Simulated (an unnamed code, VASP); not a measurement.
**Cross-check of Ta2SNO (Ta2NOS MXene, 2 layers, AB) between VASP and the unnamed code**

Aim: how closely do two programs agree when they are given the same cell, functional and k mesh? Of the first pair: The structure shown is the start of the unnamed-code relaxation below; VASP solves that cell, so the two are compared at the walk's first step.

Main program and level: unnamed code; plane waves, with VASP 6.6.1 beside it; PBE with D4.

## 1. The structure

The cell holds 10 atoms: 2 S, 4 Ta, 2 N and 2 O. Its edges and angles: a = 3.155 Å, b = 3.155 Å, c = 59.016 Å, α = 90.0°, β = 90.0°, γ = 120.0°. Vacuum lies along c.

## 2. The unnamed code: relaxation, PBE with D4

The unnamed code runs on its default PAW (the set named soft_2) files.

The two programs are compared at the cell with which this relaxation starts, whose forces are those of its first step.

input.yaml

```yaml
crystal:
  lattice:
    - [3.15458, 0.0, 0.0]
    - [-1.57729, 2.7319464183, 0.0]
    - [0.0, 0.0, 59.01585188]
  atoms:
    - { symbol: S, position: [0.3333333333, 0.6666666667, 0.3812534986] }
    - { symbol: Ta, position: [0.6666666667, 0.3333333333, 0.4122175238], spin: 1.0 }
    - { symbol: "N", position: [0.0, 0.0, 0.4333086915] }
    - { symbol: Ta, position: [0.3333333333, 0.6666666667, 0.4543998591], spin: 1.0 }
    - { symbol: O, position: [0.6666666667, 0.3333333333, 0.4750067151] }
    - { symbol: S, position: [0.6666666667, 0.3333333333, 0.5249932849] }
    - { symbol: Ta, position: [0.0, 0.0, 0.5559573102], spin: -1.0 }
    - { symbol: "N", position: [0.3333333333, 0.6666666667, 0.5770484778] }
    - { symbol: Ta, position: [0.6666666667, 0.3333333333, 0.5981396454], spin: -1.0 }
    - { symbol: O, position: [0.0, 0.0, 0.6187465014] }
  periodic: [true, true, false]
magnetization:
  spin_polarized: true
kpoints:
  mp_grid: { grid: [10, 10, 1] }
hamiltonian:
  xc: pbe
  dispersion: d4
scf:
  occupations: { method: fermi_dirac, width: 0.05 }
  convergence: { dr2_threshold: 1.0e-09 }
relax:
  f_tol: 0.015
  max_steps: 90
  cell: {}
output:
  write_potential: true
  write_density: true
  volumetric_format: npy
```

The run is started by

```console
dft run input.yaml --threads 4 --pin off --max-ram 6144MiB --backend cpu --events-out ev --progress --plain --runs-dir out
```

Numbers of over 12 decimals in the logs are rounded to 6 here.

The log of the run:

```text
Warning: relax.cell: scf.convergence.dr2_threshold = 1e-9 eV is looser than the 1.73381999646e-10 eV advised for a relaxation that steers and ends on the stress (1e-10 eV for each atom of the cell: 10, times the square of relax.cell.stress_2d_tol = 0.05 N/m over 24.0 Å (the atoms' height at the walk's start and 5 Å past either face), 2.082e-2 GPa, over a crystal's default 0.05). What an SCF threshold leaves in a stress goes as its square root, and in the free energy as the threshold itself, and one threshold admits the most on a small cell: [figures from the program's tests cut] Set scf.convergence.dr2_threshold to 1.73381999646e-10 eV or tighter. [rest of the remark cut]
Engine: dft, aarch64-unknown-linux-gnu
Pseudopotentials: kind: paw
Pseudopotential: S, paw, valence charge 6, recommended cutoff 420 eV (normal), S.paw
Pseudopotential: Ta, paw, valence charge 13, recommended cutoff 420 eV (normal), Ta.paw
Pseudopotential: N, paw, valence charge 5, recommended cutoff 420 eV (normal), N.paw
Pseudopotential: O, paw, valence charge 6, recommended cutoff 420 eV (normal), O.paw
Functional definition: PBE
  parameter kappa = 0.804
  parameter beta = 0.066725
  exchange = pbe_x(kappa = kappa, mu = beta*pi^2/3)
  correlation = pbe_c(beta = beta)
Crystal: 10 atoms, lattice volume = 508.607 Å³
Basis set: ecut = 420 eV, 9845 PW (Γ), exchange–correlation on 48×48×800 points (8 copies of the dense FFT grid, shifted against one another)
Bands: 55, of which v1, the nominal top of the filled ones, is band 43 counted from 1 (42 counted from 0)
Symmetry: 6 space group operations
Space group: P3m1 (ITA 156), of the structure as read, at distance tolerance 8.0e-5 Å
Magnetic group: BNS 156.49 (UNI 1279), of the structure as read, at distance tolerance 8.0e-5 Å
k-points: 14 of 100 (time reversal used)
Non-local potential: S, projectors of the file, l = 0: 2, l = 1: 2, l = 2: 2
Non-local potential: Ta, projectors of the file, l = 0: 3, l = 1: 2, l = 2: 2, l = 3: 1
Non-local potential: N, projectors of the file, l = 0: 2, l = 1: 2, l = 2: 1
Non-local potential: O, projectors of the file, l = 0: 2, l = 1: 2, l = 2: 1
PAW form: soft (Blöchl's): semilocal exchange-correlation on the pseudo side does not see the compensation charge
PAW one-centre angular grid: S, 110 points (default); XC on 64 Gauss nodes
PAW one-centre angular grid: Ta, 590 points (default); XC on 64 Gauss nodes
PAW one-centre angular grid: N, 110 points (default); XC on 64 Gauss nodes
PAW one-centre angular grid: O, 110 points (default); XC on 64 Gauss nodes
Initial density: superposition of atomic densities (neutral atoms: chi_scale 0, normalization atom)
Starting moments: Σ|m| = 4 μB on 4 of 10 sites
Starting magnetic order: compensated ferrimagnet; no operation exchanges its spin sublattices
Initial wavefunctions: pseudopotential atomic-orbital guess
Functional: x = pbe(κ = 0.804, μ = 0.219515), c = pbe(β = 0.066725)
SCF iter   1: F=—  HF=-43452.288011 eV  |F-HF|=—  |Δ(HF+E_count)|=         —  Δρ=3.32e-2 (↑3.32e-2 ↓3.32e-2)  dr2=2.70e1  dr2_m=2.79e-1  M=-0.000 μB ∫|m|=1.626 μB  β_m=0.30  ethr=3.10e-3  ⟨swp⟩=12.0  Hψ=10404  notcnv=0  defer=36
Mixer restart at iter 1: flushing history
preconditioner: auto → LDOS  [metal: Δε(μ)=0.011 eV  Ē_g=10.540 eV  σ=0.050 eV  W_gap=0.05  n_scr=38 (ndim 8)  ℏωp=12.1 eV  f_vac=0.706  D(μ)=4.24/eV (n_scr^D=22)]
spin=Collinear: LDOS preconditioning applied to the charge; magnetization (m = ρ↑ − ρ↓) channel mixes plain (no charge-response kernel on spin).
SCF iter   2: F=—  HF=-43447.904094 eV  |F-HF|=—  |Δ(HF+E_count)|=    4.38e0  Δρ=1.91e-2 (↑1.91e-2 ↓1.91e-2)  dr2=9.11e0  dr2_m=1.76e-1  M=0.000 μB ∫|m|=1.340 μB  β_m=0.50  ethr=3.10e-3  ⟨swp⟩=4.2  Hψ=3541  notcnv=0  defer=95
SCF iter   3: F=—  HF=-43446.132259 eV  |F-HF|=—  |Δ(HF+E_count)|=    1.77e0  Δρ=5.08e-3 (↑5.07e-3 ↓5.08e-3)  dr2=3.79e-1  dr2_m=3.53e-2  M=0.011 μB ∫|m|=0.740 μB  β_m=0.63  ethr=3.10e-3  ⟨swp⟩=5.4  Hψ=4298  notcnv=0  defer=70
SCF iter   4: F=—  HF=-43446.234366 eV  |F-HF|=—  |Δ(HF+E_count)|=   1.02e-1  Δρ=1.72e-3 (↑1.69e-3 ↓1.72e-3)  dr2=4.03e-2  dr2_m=8.03e-3  M=-0.001 μB ∫|m|=0.419 μB  β_m=0.64  ethr=4.41e-4  ⟨swp⟩=4.2  Hψ=3237  notcnv=0  defer=64
[...]
basis re-selected at this cell: Δ(F+E_penalty+E_count) = -1.489e-4 eV, ΔP = +0.001 N/m vs the last step (what re-selecting the basis moved, of the pressure what is left beyond the Pulay correction that the steps carried, after the strain that the cell walked since its last selection, with what the two solves' SCF thresholds leave and, on support functions, any second-order correction that the steps lacked; it is no m [...]
WARN: The output density's exchange-correlation potential varies sharply where the density is thin. Do not read a vacuum level from v_tot or v_xc, or from such a field of the output density. On a cell that repeats whose density bears no net charge and no dipole along the vacuum's axis use v_es (v_loc + v_h of the components); under efield.dipole_correction with no amplitude use v_es + v_field, which holds any externa [...]
SCF converged after 4 iterations
Magnetization: 0.0000 μB (43.0000 up, 43.0000 down)
Absolute magnetization: 0.0000 μB (∫|ρ↑−ρ↓|, with the PAW one-centre terms)
Spin contamination: 0.0000 ħ² per cell (⟨S²⟩ above its minimum at these occupations)
Per-site moments (μB) at R_I (Å): [(1.33476628306717e-8, 1.012632), (-2.2329087802042632e-7, 0.917430), (1.1069869615040862e-7, 0.887930), (-2.8887222774410034e-7, 0.874410), (-2.6645092878856333e-8, 0.874410), (-8.6413009684325e-9, 1.012380), (2.3988449124083215e-7, 0.917472), (-1.2312022850973645e-7, 0.888050), (3.1487993385800885e-7, 0.874767), (3.67099303033767e-8, 0.874767)]
Free energy (F): -43447.486767 eV
Harris-Foulkes:  -43447.486765 eV  (|F-HF|=1.22e-6)
Internal energy: -43447.454643 eV  (E = F + TS)
E sigma→0 (E₀):  -43447.470705 eV
Entropy (-TS):   -0.032124 eV (-3.212 meV/atom)
Fermi energy:    -5.036254 eV
--- Per-component energies (eV) ---
  E_band       = -2253.772519
  E_kinetic    = 2298.437201
  E_local      = -732594.771451  (includes V_loc(G=0)·N_el)
  E_nonlocal   = 301.565864
  E_hartree    = 364825.691693
  E_xc         = -1340.047503
  E_vxc        = -1337.896448  (∫ρ·V_xc dr)
  E_paw        = -35358.385056  (= ΣΔE_a)
  E_vpaw       = -572.499932  (= ΣTr[D̂ρ^β])
  E_aug_tail   = 0.005733  (compensation charges beyond the density's cutoff)
  E_ewald      = 358422.484995
  E_disp       = -2.436118  (pairwise vdW)
  E_smearing   = -0.032124  (= −TS)
  E_closure    = -0.000000  (closes the sum)
  Σ components = -43447.486767   (vs F -43447.486767, Δ=0.00e0)
--- Forces (eV/Å), atoms counted from 1 ---
  atom   1  S     -0.00000000     0.00000000    -0.00079256
  atom   2  Ta    -0.00000000    -0.00000000     0.00109203
  atom   3  N     -0.00000000     0.00000000    -0.00026371
  atom   4  Ta     0.00000000    -0.00000000    -0.00103679
  atom   5  O      0.00000000    -0.00000000     0.00120529
  atom   6  S      0.00000000     0.00000000    -0.00113890
  atom   7  Ta    -0.00000000    -0.00000000     0.00093380
  atom   8  N      0.00000000    -0.00000000    -0.00022155
  atom   9  Ta     0.00000000    -0.00000000    -0.00066950
  atom  10  O      0.00000000    -0.00000000     0.00090172
  max |Σ_I F_I| component: 9.84e-6 eV/Å
--- 2D stress c σ (N/m, compression-positive) ---
        0.015624      -0.000000      -0.000000
       -0.000000       0.015624      -0.000000
       -0.000000      -0.000000       0.000000
  P = ½ c Tr σ = 0.0156 N/m
--- Band table (eV; the first three rows and the last of 28) ---
  k-point 0 ↑: bands = [... 39 lower, -6.7235, -6.2145, -6.2145, -6.2136, -6.2136, -5.6757, -5.6279, -4.1061, ... 8 higher]
  k-point 1 ↑: bands = [... 39 lower, -7.0969, -6.2924, -6.2737, -5.6840, -5.6760, -5.3325, -5.2784, -3.9891, ... 8 higher]
  k-point 2 ↑: bands = [... 39 lower, -7.3422, -6.8701, -6.7853, -5.0542, -5.0456, -4.7849, -4.7318, -3.8436, ... 8 higher]
  k-point 13 ↓: bands = [... 39 lower, -8.7862, -5.6224, -5.6025, -4.9902, -4.9699, -4.1238, -4.1110, -2.8991, ... 8 higher]
  the weakly bound empty levels are not read free of the cell's end (no_gap_told)
--- Relaxed structure (7 steps of the walk, 7 accepted, 2 SCFs on fresh bases) ---
  F+E_penalty+E_count = -43447.48676668 eV   max|allowed force component| = 1.204e-3 eV/Å   (the final SCF, on the basis selected at the relaxed cell)
  cell:  # Å, volume = 522.5333 Å³
    - [3.197476, 0, 0]
    - [-1.598738, 2.769096, 0]
    - [0, 0, 59.01585188]
  atoms:
    - { symbol: S, position: [0.333333, 0.666667, 0.387379] }
    - { symbol: Ta, position: [0.666667, 0.333333, 0.414798] }
    - { symbol: N, position: [-1.7763568395198526e-17, -2.2204460492583565e-17, 0.435816] }
    - { symbol: Ta, position: [0.333333, 0.666667, 0.454574] }
    - { symbol: O, position: [0.666667, 0.333333, 0.472228] }
    - { symbol: S, position: [0.666667, 0.333333, 0.527676] }
    - { symbol: Ta, position: [-1.7763568395198055e-17, -2.2204460492583956e-17, 0.555079] }
    - { symbol: N, position: [0.333333, 0.666667, 0.576100] }
    - { symbol: Ta, position: [0.666667, 0.333333, 0.594868] }
    - { symbol: O, position: [-1.7763568395198055e-17, -2.2204460492583956e-17, 0.612552] }
```

It took 3.4 min on 4 threads of Arm Neoverse V2, shared host; peak memory 1.5 GiB.

(Part 1 of 2 ends here.)

[Lines on the potential files, build, host, timing and source positions are cut from VASP's logs without a mark.]

[Logs are printed without paths, hosts, clocks, repeated set-up lines and the standing remarks that a program may print on its own settings, such as how far it seeks lower states.]

[Hosts, paths, dates, database ids (printed as entryN), source tags and the programs' standing remarks are cut or masked in the printed files.]

[VASP runs that did not converge can be left out without a line of their own.]
